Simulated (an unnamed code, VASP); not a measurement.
# Sb in two plane-wave programs

Aim: how closely do two programs agree when they are given the same cell, functional and k mesh? The cell is taken from a series of runs on this material, whose earlier steps may have relaxed, scaled, displaced or heated it; both programs get it as it stands.

Calculated with the unnamed code; plane waves, with VASP 6.6.1 beside it; PBE.

## (1) The starting structure

The cell holds 2 atoms: 2 Sb. Its edges and angles: a = 4.329 Å, b = 4.329 Å, c = 27.080 Å, α = 90.0°, β = 90.0°, γ = 120.0°. Vacuum lies along c.

## (2) VASP: zone-centre phonons, PBE

Second derivatives magnify differences that forces hide, and they need a tight electronic threshold.

Lines of VASP's logs that name or quote its potential files are left out.

Input file INCAR:

```
SYSTEM = Sb
PREC = Accurate
ENCUT = 500
EDIFF = 1E-08
NELM = 120
ISMEAR = 0
SIGMA = 0.01
LREAL = .FALSE.
ALGO = Normal
GGA = PE
NBANDS = 11
LORBIT = 11
LWAVE = .FALSE.
LCHARG = .FALSE.
ISIF = 2
IBRION = 8
LASPH = .TRUE.
GGA_COMPAT = .FALSE.
EFERMI = MIDGAP
NELMDL = -8
KPAR = 2
```

Input file POSCAR:

```
Sb
1.0
    4.3294204241      0.0000000000      0.0000000000
   -2.1647102120      3.7493880710      0.0000000000
    0.0000000000      0.0000000000     27.0800000000
Sb
2
Direct
    0.3333333334      0.6666666668      0.3981202778
    0.6666666668      0.3333333334      0.3404321594
```

Input file KPOINTS:

```
Automatic mesh
0
Gamma
9 9 1
0 0 0
```

The projector-augmented-wave data sets are Sb (PBE family, release 64).

The run is started by

```sh
mpirun -np 2 vasp_std
```

Numbers of over 12 decimals in the logs are rounded to 6 here.

The program printed:

```text
[banner, memory and clock lines left out]
running    2 mpi-ranks, on    1 nodes
 distrk:  each k-point on    1 cores,    2 groups
 distr:  one band on    1 cores,    1 groups

 POSCAR found type information on POSCAR Sb
 POSCAR found :  1 types and       2 ions
 LDA part: xc-table for (Slater+PW92), standard interpolation
 POSCAR, INCAR and KPOINTS ok, starting setup
 FFT: planning ... GRIDC
 FFT: planning ... GRID_SOFT
 FFT: planning ... GRID
 WAVECAR not read
 entering main loop
       N       E                     dE             d eps       ncg     rms          rms(c)
DAV:   1     0.532311603556E+02    0.53231E+02   -0.23829E+03   264   0.526E+02
DAV:   2    -0.326730696228E+01   -0.56498E+02   -0.51701E+02   424   0.850E+01
DAV:   3    -0.799087423083E+01   -0.47236E+01   -0.47140E+01   385   0.319E+01
DAV:   4    -0.805656068544E+01   -0.65686E-01   -0.65679E-01   324   0.482E+00
DAV:   5    -0.805914972918E+01   -0.25890E-02   -0.25890E-02   365   0.109E+00
DAV:   6    -0.805918797891E+01   -0.38250E-04   -0.38250E-04   367   0.118E-01
DAV:   7    -0.805918997207E+01   -0.19932E-05   -0.19931E-05   373   0.235E-02
DAV:   8    -0.805919003661E+01   -0.64534E-07   -0.64411E-07   367   0.307E-03    0.271E+00
DAV:   9    -0.803602980514E+01    0.23160E-01   -0.13018E-02   300   0.632E-01    0.168E+00
DAV:  10    -0.802178992216E+01    0.14240E-01   -0.32193E-02   321   0.980E-01    0.105E-01
DAV:  11    -0.802179397017E+01   -0.40480E-05   -0.30354E-03   322   0.292E-01    0.401E-02
DAV:  12    -0.802178293060E+01    0.11040E-04   -0.33959E-04   355   0.101E-01    0.216E-02
DAV:  13    -0.802178181714E+01    0.11135E-05   -0.40180E-05   307   0.337E-02    0.914E-03
DAV:  14    -0.802179112278E+01   -0.93056E-05   -0.30967E-05   305   0.227E-02    0.615E-03
[...]
DAV:  19    -0.802196779261E+01   -0.16042E-04   -0.90292E-07   323   0.253E-03    0.869E-04
DAV:  20    -0.802197099596E+01   -0.32033E-05   -0.48749E-08   355   0.680E-04    0.410E-04
DAV:  21    -0.802197394184E+01   -0.29459E-05   -0.59302E-08   295   0.656E-04    0.209E-04
DAV:  22    -0.802197488786E+01   -0.94603E-06   -0.16898E-08   288   0.332E-04    0.101E-04
DAV:  23    -0.802197527315E+01   -0.38528E-06   -0.73609E-09   321   0.187E-04    0.271E-05
DAV:  24    -0.802197536021E+01   -0.87058E-07   -0.31272E-10   325   0.746E-05    0.928E-06
DAV:  25    -0.802197537357E+01   -0.13359E-07    0.91309E-10   226   0.206E-05    0.140E-05
DAV:  26    -0.802197537910E+01   -0.55336E-08    0.95171E-10   179   0.139E-05
   1 F= -.80219754E+01 E0= -.80219754E+01  d E =0.000000E+00
 Linear response reoptimize wavefunctions to high precision
DAV:   1    -0.802197537936E+01   -0.25875E-09    0.97412E-10   279   0.459E-06
DAV:   2    -0.802197537932E+01    0.38654E-10    0.98132E-10   189   0.121E-06
 Linear response DOF=           2
 Linear response progress:
  Degree of freedom:   1/  2
       N       E                     dE             d eps       ncg     rms          rms(c)
RMM:   1    -0.244618853974E-01   -0.24462E-01    0.25640E-02  1903   0.110E+00
RMM:   2    -0.239149130708E-01    0.54697E-03   -0.19774E-03  1477   0.237E-01    0.466E-02
RMM:   3    -0.238558882163E-01    0.59025E-04   -0.11542E-04  1434   0.541E-02    0.263E-02
RMM:   4    -0.238118581210E-01    0.44030E-04   -0.22117E-05  1529   0.232E-02    0.467E-03
RMM:   5    -0.238037361807E-01    0.81219E-05    0.15835E-06  1592   0.702E-03    0.161E-03
RMM:   6    -0.237999514937E-01    0.37847E-05    0.17840E-06  1617   0.220E-03    0.384E-04
RMM:   7    -0.237992408622E-01    0.71063E-06    0.39977E-07  1688   0.702E-04    0.162E-04
RMM:   8    -0.237988465890E-01    0.39427E-06    0.12268E-08  1651   0.304E-04    0.254E-05
RMM:   9    -0.237988838325E-01   -0.37244E-07    0.17381E-08  1725   0.919E-05    0.121E-05
RMM:  10    -0.237989216143E-01   -0.37782E-07    0.19930E-08  1653   0.430E-05    0.274E-06
RMM:  11    -0.237989205915E-01    0.10229E-08    0.67427E-09  1757   0.140E-05    0.116E-06
 first order change of Fermi-energy   0.73564E-04
 force on displaced ion       1 direction 1 :  -5.083  -0.003  -0.000
 Linear response progress:
  Degree of freedom:   2/  2
       N       E                     dE             d eps       ncg     rms          rms(c)
RMM:   1    -0.405486127609E-01   -0.40549E-01    0.29935E-02   504   0.110E+00
RMM:   2    -0.401835383350E-01    0.36507E-03   -0.15223E-03   439   0.225E-01    0.645E-02
RMM:   3    -0.399126829383E-01    0.27086E-03   -0.16403E-04   477   0.669E-02    0.381E-02
RMM:   4    -0.396884763334E-01    0.22421E-03   -0.15331E-04   489   0.533E-02    0.112E-02
RMM:   5    -0.396755409539E-01    0.12935E-04   -0.54664E-06   477   0.135E-02    0.686E-03
RMM:   6    -0.396963227031E-01   -0.20782E-04   -0.26742E-06   486   0.791E-03    0.299E-03
RMM:   7    -0.396958386075E-01    0.48410E-06   -0.11788E-07   485   0.216E-03    0.724E-04
RMM:   8    -0.397025777442E-01   -0.67391E-05   -0.60568E-07   494   0.245E-03    0.370E-04
RMM:   9    -0.397061543246E-01   -0.35766E-05   -0.99546E-08   502   0.955E-04    0.386E-04
RMM:  10    -0.397094447408E-01   -0.32904E-05   -0.26040E-07   492   0.110E-03    0.294E-04
RMM:  11    -0.397094994297E-01   -0.54689E-07   -0.69726E-09   506   0.221E-04    0.156E-04
RMM:  12    -0.397098079764E-01   -0.30855E-06   -0.88992E-08   529   0.523E-04    0.669E-05
RMM:  13    -0.397098853419E-01   -0.77365E-07   -0.58931E-09   516   0.129E-04    0.455E-05
RMM:  14    -0.397099620887E-01   -0.76747E-07   -0.20634E-08   534   0.226E-04    0.391E-05
RMM:  15    -0.397099965488E-01   -0.34460E-07   -0.37814E-10   502   0.407E-05    0.160E-05
RMM:  16    -0.397100857574E-01   -0.89209E-07   -0.12733E-09   519   0.619E-05    0.991E-06
RMM:  17    -0.397100988053E-01   -0.13048E-07   -0.33874E-10   503   0.125E-05    0.746E-06
RMM:  18    -0.397100668058E-01    0.31999E-07   -0.85930E-10   506   0.166E-05    0.311E-06
RMM:  19    -0.397100751527E-01   -0.83469E-08   -0.14952E-09   438   0.295E-06    0.195E-06
 first order change of Fermi-energy   0.90350E+00
 force on displaced ion       1 direction 3 :  -0.000   0.000  -7.944
 Linear response finished
```

Hardware: 2 MPI ranks of Intel Xeon Platinum 8259CL at 2.50GHz (Skylake/Cascade Lake), shared host.

From OUTCAR (step 2):

```text
ion  position               nearest neighbor table
   1  0.333  0.667  0.398-   2 2.95   2 2.95   2 2.95
   2  0.667  0.333  0.340-   1 2.95   1 2.95   1 2.95

  LATTYP: Found a hexagonal cell.
 ALAT       =     4.3294204241
 C/A-ratio  =     6.2548787938

 Subroutine GETGRP returns: Found 12 space group operations
 (whereof  6 operations were pure point group operations)

The static configuration has the point symmetry C_3v.
 The point group associated with its full space group is D_3d.

 Found     12 irreducible k-points:

   k-points           NKPTS =     12   k-points in BZ     NKDIM =     12   number of bands    NBANDS=     11

   dimension x,y,z NGX =    32 NGY =   32 NGZ =  200
   dimension x,y,z NGXF=    64 NGYF=   64 NGZF=  400

   ENCUT  =  500.0 eV  36.75 Ry    6.06 a.u.   7.89  7.89 49.37*2*pi/ulx,y,z

   NELECT =      10.0000    total number of electrons

 k-points in reciprocal lattice and weights: Automatic mesh
   0.00000000  0.00000000  0.00000000       0.012
   0.11111111 -0.00000000  0.00000000       0.074
   0.22222222  0.00000000  0.00000000       0.074
   0.33333333  0.00000000  0.00000000       0.074
   0.44444444  0.00000000  0.00000000       0.074
   0.11111111  0.11111111  0.00000000       0.074
   0.22222222  0.11111111  0.00000000       0.148
   0.33333333  0.11111111  0.00000000       0.148
   0.44444444  0.11111111  0.00000000       0.074
   0.22222222  0.22222222  0.00000000       0.074
   0.33333333  0.22222222  0.00000000       0.148
   0.33333333  0.33333333  0.00000000       0.025

 average (electrostatic) potential at core
       1 -95.6433       2 -95.6433

  Total       -1.5712177     -1.5712177      0.1129122     -0.0000000      0.0000000      0.0000000
  in kB       -5.7267487     -5.7267487      0.4115404     -0.0000000      0.0000000      0.0000000
  external PRESSURE =      -3.6806523 kB  Pullay stress =       0.0000000 kB

  energy-cutoff  :      500.00
  volume of cell :      439.58
      direct lattice vectors                 reciprocal lattice vectors
     4.329420424  0.000000000  0.000000000     0.230977799  0.133355094  0.000000000
    -2.164710212  3.749388071  0.000000000     0.000000000  0.266710189  0.000000000
     0.000000000  0.000000000 27.080000000     0.000000000  0.000000000  0.036927622

 POSITION                                       TOTAL-FORCE (eV/Angst)
 -----------------------------------------------------------------------------------
      0.00000      2.49959     10.78110        -0.000000     -0.000000      0.073354
      2.16471      1.24980      9.21890         0.000000      0.000000     -0.073354
 -----------------------------------------------------------------------------------
    total drift:                               -0.000000     -0.000000     -0.000002

 Eigenvectors and eigenvalues of the dynamical matrix
 ----------------------------------------------------

   1 f  =    5.647545 THz    35.484574 2PiTHz  188.381834 cm-1    23.356360 meV
             X         Y         Z           dx          dy          dz
      0.000000  2.499592 10.781097     0.000000    0.000000    0.707107
      2.164710  1.249796  9.218903     0.000000    0.000000   -0.707107

   2 f  =    4.517317 THz    28.383139 2PiTHz  150.681473 cm-1    18.682113 meV
             X         Y         Z           dx          dy          dz
      0.000000  2.499592 10.781097     0.224736    0.670443    0.000000
      2.164710  1.249796  9.218903    -0.224736   -0.670443    0.000000

   3 f  =    4.517317 THz    28.383139 2PiTHz  150.681473 cm-1    18.682113 meV
             X         Y         Z           dx          dy          dz
      0.000000  2.499592 10.781097    -0.670443    0.224736    0.000000
      2.164710  1.249796  9.218903     0.670443   -0.224736    0.000000

   4 f  =    0.000000 THz     0.000000 2PiTHz    0.000002 cm-1     0.000000 meV
             X         Y         Z           dx          dy          dz
      0.000000  2.499592 10.781097    -0.146912    0.691677    0.000000
      2.164710  1.249796  9.218903    -0.146912    0.691677    0.000000

   5 f  =    0.000000 THz     0.000000 2PiTHz    0.000000 cm-1     0.000000 meV
             X         Y         Z           dx          dy          dz
      0.000000  2.499592 10.781097     0.000000    0.000000    0.707107
      2.164710  1.249796  9.218903     0.000000    0.000000    0.707107

   6 f/i=    0.000000 THz     0.000000 2PiTHz    0.000000 cm-1     0.000000 meV
             X         Y         Z           dx          dy          dz
      0.000000  2.499592 10.781097     0.691677    0.146912    0.000000
      2.164710  1.249796  9.218903     0.691677    0.146912    0.000000

 ELASTIC MODULI CONTR FROM IONIC RELAXATION (kBar)
 Direction    XX          YY          ZZ          XY          YZ          ZX
 --------------------------------------------------------------------------------
 XX         -20.4718    -10.2344    -32.7393     -0.0000    -14.4795     -0.0000
 YY         -10.2344    -20.4718    -32.7393     -0.0000     14.4795      0.0000
 ZZ         -32.7393    -32.7393    -69.8142     -0.0000     -0.0000     -0.0000
 XY          -0.0000     -0.0000     -0.0000     -5.1187      0.0000    -14.8070
 YZ         -14.4795     14.4795     -0.0000      0.0000    -40.9590     -0.0000
 ZX          -0.0000      0.0000     -0.0000    -14.8070     -0.0000    -42.8330
 --------------------------------------------------------------------------------
```

## (3) the unnamed code: zone-centre phonons, PBE

The unnamed code runs on its PAW soft_1 files.

The same cell, functional and mesh now go to the unnamed code, which takes its cutoff from its data sets.

Input file input.yaml:

```yaml
crystal:
  lattice:
    - [4.3294204241, 0.0, 0.0]
    - [-2.164710212, 3.749388071, 0.0]
    - [0.0, 0.0, 27.08]
  atoms:
    - { symbol: Sb, position: [0.3333333333, 0.6666666667, 0.3981202778] }
    - { symbol: Sb, position: [0.6666666667, 0.3333333333, 0.3404321594] }
  periodic: [true, true, false]
kpoints:
  mp_grid: { grid: [9, 9, 1] }
hamiltonian:
  xc: pbe
  pseudopotentials: { kind: paw, paw: { folder: soft_1 } }
scf:
  occupations: { method: fixed }
output:
  eigenvalues: true
phonons:
  method: dfpt
```

The run is started by

```sh
dft run input.yaml --threads 4 --pin off --max-ram 16384MiB --backend cpu --events-out ev --progress --plain --runs-dir out
```

The program printed:

```text
Warning: crystal.symmetry: narrowed to the stabiliser of the run's FFT grids — unitary ops 12 → 6. A phonons.method: dfpt run fills in the rows of the dynamical matrix that it does not solve by its symmetry operations, which is exact only for operations that map its FFT grids onto themselves: filled in by any other, the frequencies could depend on the order in which like atoms are typed, or, by more than the grids' own error, on where the crystal sits among the grids' points. Excluded: 6 operations. The run can therefore solve more perturbations, solve them on more k-points, or both, and cost more. [rest of the remark cut]
Engine: dft, aarch64-unknown-linux-gnu
Pseudopotentials: kind: paw
Pseudopotential: Sb, paw, valence charge 15, recommended cutoff 420 eV (normal), soft_1/Sb.paw
Functional definition: PBE
  parameter kappa = 0.804
  parameter beta = 0.066725
  exchange = pbe_x(kappa = kappa, mu = beta*pi^2/3)
  correlation = pbe_c(beta = beta)
Crystal: 2 atoms, lattice volume = 439.581 Å³
Basis set: ecut = 420 eV, 8617 PW (Γ), exchange–correlation on 60×60×384 points (8 copies of the dense FFT grid, shifted against one another)
Bands: 19, of which v1, the nominal top of the filled ones, is band 15 counted from 1 (14 counted from 0)
Symmetry: 12 space group operations
k-points: 25 of 81 (irreducible under 2 space group operations, time reversal used)
Non-local potential: Sb, projectors of the file, l = 0: 2, l = 1: 2, l = 2: 2, l = 3: 1
PAW form: soft (Blöchl's): semilocal exchange-correlation on the pseudo side does not see the compensation charge
PAW one-centre angular grid: Sb, 590 points (default); XC on 64 Gauss nodes
Initial density: superposition of atomic densities (neutral atoms: chi_scale 0, normalization atom)
Initial wavefunctions: pseudopotential atomic-orbital guess
Functional: x = pbe(κ = 0.804, μ = 0.219515), c = pbe(β = 0.066725)
iter 1 solved again at ethr=7.26e-4 eV; its pass at ethr=3.10e-3 eV (dr2=2.18e-1 eV) is discarded
SCF iter   1: F=—  HF=-12968.931838 eV  |F-HF|=—  |Δ(HF+E_count)|=         —  Δρ=7.25e-3  dr2=2.20e-1  ethr=7.26e-4  ⟨swp⟩=2.0  Hψ=3414  notcnv=0  defer=42
preconditioner: auto → Resta (q_TF=auto, 1.744 Å⁻¹)  ε∞=1.5  [insulator: Δε(μ)=1.037 eV  Ē_g=7.720 eV  n_scr=44 (ndim 8)  ℏωp=5.6 eV  f_vac=0.772  ε∞_Penn≈1.5  vacuum switching on, ρ_ref=4.3e-3 e/Å³]
SCF iter   2: F=—  HF=-12968.913180 eV  |F-HF|=—  |Δ(HF+E_count)|=   1.87e-2  Δρ=3.76e-3  dr2=5.66e-2  ethr=7.26e-4  ⟨swp⟩=2.0  Hψ=543  notcnv=0  defer=44
SCF iter   3: F=—  HF=-12968.911753 eV  |F-HF|=—  |Δ(HF+E_count)|=   1.43e-3  Δρ=3.61e-4  dr2=6.00e-4  ethr=1.89e-4  ⟨swp⟩=3.6  Hψ=807  notcnv=0  defer=48
SCF iter   4: F=—  HF=-12968.911804 eV  |F-HF|=—  |Δ(HF+E_count)|=   5.08e-5  Δρ=1.58e-4  dr2=1.21e-4  ethr=2.00e-6  ⟨swp⟩=3.3  Hψ=1093  notcnv=0  defer=48
SCF iter   5: F=—  HF=-12968.911794 eV  |F-HF|=—  |Δ(HF+E_count)|=   9.61e-6  Δρ=2.80e-5  dr2=3.65e-6  ethr=4.03e-7  ⟨swp⟩=2.9  Hψ=925  notcnv=0  defer=48
SCF iter   6: F=—  HF=-12968.911794 eV  |F-HF|=—  |Δ(HF+E_count)|=   1.12e-7  Δρ=7.84e-6  dr2=2.31e-7  ethr=1.22e-8  ⟨swp⟩=3.0  Hψ=924  notcnv=0  defer=47
SCF iter   7: F=—  HF=-12968.911862 eV  |F-HF|=—  |Δ(HF+E_count)|=   6.76e-5  Δρ=2.36e-6  dr2=2.02e-8  ethr=7.69e-10  ⟨swp⟩=3.0  Hψ=981  notcnv=0  defer=46
SCF iter   8: F=—  HF=-12968.911862 eV  |F-HF|=—  |Δ(HF+E_count)|=   1.01e-8  Δρ=3.98e-7  dr2=4.71e-10  ethr=6.73e-11  ⟨swp⟩=3.4  Hψ=1050  notcnv=0  defer=45
SCF iter   9: F=-12968.911862 eV  HF=-12968.911862 eV  |F-HF|=3.64e-12  |Δ(HF+E_count)|=  4.86e-10  Δρ=3.01e-8  dr2=7.78e-12  ethr=1.00e-12  ⟨swp⟩=21.6  Hψ=4622  notcnv=0
SCF 1 converged in 9 iterations: F = -12968.911862 eV  dr2 = 7.78e-12
  greatest PAW one-centre occupation: 0.996 electrons in one spin orbital (limit 2), on the Sb atom at site 1 (counted from 0), in its partial waves of l = 2
DFPT response loops at Γ: preconditioner auto → none (the input reference at scf.mixing.eps_inf says where Resta's filter doesn't serve); β = 0.50; Broyden in place of MSR1
SCF converged after 9 iterations
Free energy (F): -12968.911862 eV
Harris-Foulkes:  -12968.911862 eV  (|F-HF|=3.64e-12)
Internal energy: -12968.911862 eV  (E = F + TS)
E sigma→0 (E₀):  -12968.911862 eV
Fermi energy:    -5.097264 eV
--- Per-component energies (eV) ---
  E_band       = -759.277881
  E_kinetic    = 322.176361
  E_local      = -32056.659231  (includes V_loc(G=0)·N_el)
  E_nonlocal   = 778.844827
  E_hartree    = 15544.122612
  E_xc         = -195.677323
  E_vxc        = -178.618108  (∫ρ·V_xc dr)
  E_paw        = -9086.703535  (= ΣΔE_a)
  E_vpaw       = -713.267439  (= ΣTr[D̂ρ^β])
  E_aug_tail   = 0.000276  (compensation charges beyond the density's cutoff)
  E_ewald      = 11724.984152
  E_smearing   = -0.000000  (= −TS)
  E_closure    = 0.000000  (closes the sum)
  Σ components = -12968.911862   (vs F -12968.911862, Δ=0.00e0)
--- Band table (eV; the first three rows and the last of 25) ---
  k-point 0: bands = [... 11 lower, -11.0264, -5.3259, -5.3259, -5.1072, -4.0219, -2.4949, -2.4949, -0.4834]
  k-point 1: bands = [... 11 lower, -11.0788, -6.2039, -5.5509, -5.0973, -3.3589, -2.5571, -2.2483, -0.3503]
  k-point 2: bands = [... 11 lower, -11.3200, -7.1687, -5.9917, -5.1904, -3.5657, -1.8655, -1.8276, -0.0357]
  k-point 24: bands = [... 11 lower, -12.1615, -7.4764, -7.2614, -5.6303, -2.5195, -2.3498, -1.5639, 0.6136]
--- Phonons (Γ-DFPT): 4 representative perturbations + reference, on 25 of 81 k-points (Σ response iterations 16) ---
  ASR residual: 6.391e-5 → 0.000e0 eV/Å²; symmetrization residual: 1.864e-5 eV/Å²
  The last average, over the group as it would stand without the narrowing to the FFT grids, took up to 2.665e-15 eV/Å² of the zone centre's force constants
  ASR residual per site (eV/Å²): 5.67e-5 6.39e-5
  Γ frequencies (cm⁻¹): 0.00 0.00 0.00 148.85 148.85 185.61
  non-analytic LO–TO correction: not included (Born effective charges unavailable; polar crystals: no LO–TO splitting at Γ)
```

Elapsed: 30 s, on 4 threads of Arm Neoverse V1, shared host; peak memory 1.2 GiB.

## (4) Comparison

Known differences besides the potentials themselves: fixed occupations in the unnamed code, narrow Gaussian smearing in VASP; the unnamed code cuts the interaction across the vacuum, VASP repeats the sheet without a dipole correction; the data sets hold 30 valence electrons in the unnamed code (on its PAW soft_1 files) and 10 in VASP; the cutoff is 420 eV in the unnamed code and 500 eV in VASP. Total energies have different zeros and are not compared.

Both answers:

```
                  quantity  unnamed  VASP  difference
optical mode 1 to 2 (cm⁻¹)   148.8  150.7     -1.22 %
     optical mode 3 (cm⁻¹)   185.6  188.4     -1.47 %
```

Modes are paired by rising frequency, not by their patterns, so a pair may set unlike modes beside each other; they are those without the splitting of longitudinal modes. Where the cell holds vacuum, a pressure given here is an average over it and none of the material.

## (5) Results

| Item | Value |
| --- | --- |
| r.m.s. difference of the optical zone-centre modes, each program's sorted by frequency (zone-centre phonons, PBE) | 2.2 cm⁻¹ |
| difference in optical mode 3 (zone-centre phonons, PBE) | -1.5 % |

In words: The r.m.s. difference of the optical zone-centre modes, each program's sorted by frequency is 2.2 cm⁻¹ (zone-centre phonons, PBE). The data sets hold unlike numbers of valence electrons (30 in the unnamed code and 10 in VASP), so part of the differences may come from the potentials. Among the rows given in per cent, the largest difference of the zone-centre phonons, PBE pair is in optical mode 3, -1.5 %. How closely two codes agree says nothing of how well the functional describes the real material.

[Lines on the potential files, build, host, timing and source positions are cut from VASP's logs without a mark.]

[Logs are printed without paths, hosts, clocks, repeated set-up lines and the standing remarks that a program may print on its own settings, such as how far it seeks lower states.]

[Hosts, paths, dates, database ids (printed as entryN), source tags and the programs' standing remarks are cut or masked in the printed files.]

[VASP runs that did not converge can be left out without a line of their own.]
